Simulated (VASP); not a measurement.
OSZICAR of a VASP run on K2S (antifluorite):

### OSZICAR
```
       N       E                     dE             d eps       ncg     rms          rms(c)
DAV:   1     0.158839097471E+03    0.15884E+03   -0.11038E+04   512   0.129E+03
DAV:   2     0.228281938698E+01   -0.15656E+03   -0.15552E+03   560   0.344E+02
DAV:   3    -0.109201479094E+02   -0.13203E+02   -0.13184E+02   992   0.798E+01
DAV:   4    -0.111861070769E+02   -0.26596E+00   -0.26590E+00   704   0.108E+01
DAV:   5    -0.111985324087E+02   -0.12425E-01   -0.12425E-01   904   0.141E+00    0.524E+00
DAV:   6    -0.993619375926E+01    0.12623E+01   -0.38866E+00   568   0.877E+00    0.471E+00
DAV:   7    -0.985764075777E+01    0.78553E-01   -0.98822E-01   656   0.382E+00    0.359E+00
DAV:   8    -0.987344580912E+01   -0.15805E-01   -0.28278E-01   560   0.241E+00    0.890E-01
DAV:   9    -0.985976243958E+01    0.13683E-01   -0.89537E-02   608   0.102E+00    0.494E-01
DAV:  10    -0.986341670388E+01   -0.36543E-02   -0.68881E-03   552   0.415E-01    0.107E-01
DAV:  11    -0.986349964862E+01   -0.82945E-04   -0.15078E-03   760   0.137E-01    0.946E-02
DAV:  12    -0.986371383349E+01   -0.21418E-03   -0.60903E-04   528   0.102E-01    0.574E-02
DAV:  13    -0.986371096703E+01    0.28665E-05   -0.15038E-05   784   0.173E-02    0.155E-02
DAV:  14    -0.986370976887E+01    0.11982E-05   -0.50250E-06   656   0.880E-03    0.746E-03
DAV:  15    -0.986370980515E+01   -0.36285E-07   -0.45167E-07   592   0.423E-03
   1 F= -.98637098E+01 E0= -.98637098E+01  d E =0.000000E+00
```

Problem. Which electronic solver shows in the log?

Solution. It is blocked Davidson (ALGO = Normal, or the opening steps of other solvers). The INCAR had ALGO = Normal.

Problem. Can the final energy be trusted as converged?

Solution. The calculation finished and met its thresholds. It stopped with EDIFF = 1E-7, NELM = 100 (PBEsol GGA, plane waves, VASP's PBE PAW potentials (set 64)).

The compound is K2S in the antifluorite structure. It was relaxed first.
